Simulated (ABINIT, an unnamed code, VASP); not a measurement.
Code comparison for HgI2 (Cmc2_1, 6 atoms in the cell)

Self-consistent single point.

```xyz
6
Lattice="2.4666 -3.7021 0.0000 2.4666 3.7021 0.0000 0.0000 0.0000 13.9043" Properties=species:S:1:pos:R:3 pbc="T T T"
Hg     2.4666    -1.1588     0.0174
Hg     2.4666     1.1588     6.9695
I      2.4666    -0.7600     8.7750
I      2.4666     0.7600     1.8229
I      2.4666     3.0730     5.1577
I      2.4666    -3.0730    12.1098
```

All programs got the same cell, k-point mesh and kind of occupations (some realise fixed ones as a very narrow smearing) (in the unnamed code's words: kpoints.mp_grid.grid = 4 4 1; scf.occupations.method = fixed); potentials, basis and cutoffs are each program's usual ones.

```csv
code,model,pressure (GPa),largest force (eV/Å),gap on the mesh (eV),cutoff
ABINIT,"PBEsol, norm-conserving pseudopotentials (PseudoDojo nc-sr-04 PBEsol standard)",-0.48,0.055,2.168,35 Ha
unnamed code,"PBEsol, PAW files made with PBE",-0.41,0.042,2.173,30.9 Ry
VASP,"PBEsol, VASP's PBE PAW potentials (set 64)",-0.39,0.058,2.173,300 eV
```

Size of the force on each atom (eV/Å): Close sizes don't mean that the forces agree, as their directions differ. On I3, ABINIT's force is mostly along z (y -0.005, z -0.055), VASP's mostly along y (y -0.058, z 0.007), and the unnamed code's lies between (y -0.021, z -0.036).

```tsv
code	Hg1	Hg2	I3	I4	I5	I6
ABINIT	0.003	0.003	0.055	0.055	0.054	0.054
unnamed code	0.003	0.003	0.042	0.042	0.036	0.036
VASP	0.003	0.003	0.058	0.058	0.048	0.048
```

Gaps are read on the mesh.

The spread over the programs that give each value: pressure within 0.09 GPa; largest force within 0.016 eV/Å; gap on the mesh within 0.005 eV.

The starting cell comes from a database of computed structures (which also holds hypothetical and non-ambient phases and stackings), without a prior relaxation at this level. Its lattice was rescaled by a random factor within 2.5 % of one. On the unnamed code's run: Spin-orbit coupling is off.

Question: Why do the programs differ, and what cannot be compared?

Answer: Differences of this kind can come from the potentials, where these differ, and from what each basis and cutoff leave unconverged. The valence holds different numbers of electrons (ABINIT 68, the unnamed code 108, VASP 52). The zero of total energies and Fermi levels follows the potentials and each program's conventions, so they are not compared here. The unnamed code's pressure is given at a fixed set of plane waves, as the other plane-wave codes print theirs.

VASP's run is marked for a possible Pulay error in its stress at this cutoff; no cutoff test was made.

VASP ran the fixed occupations as a Gaussian smearing of 0.01 eV.

Left out of this page: Quantum ESPRESSO, GPAW, CP2K, Elk, FLEUR and SIESTA (not drawn, or without a comparable value).

Keys are those of the unnamed code.
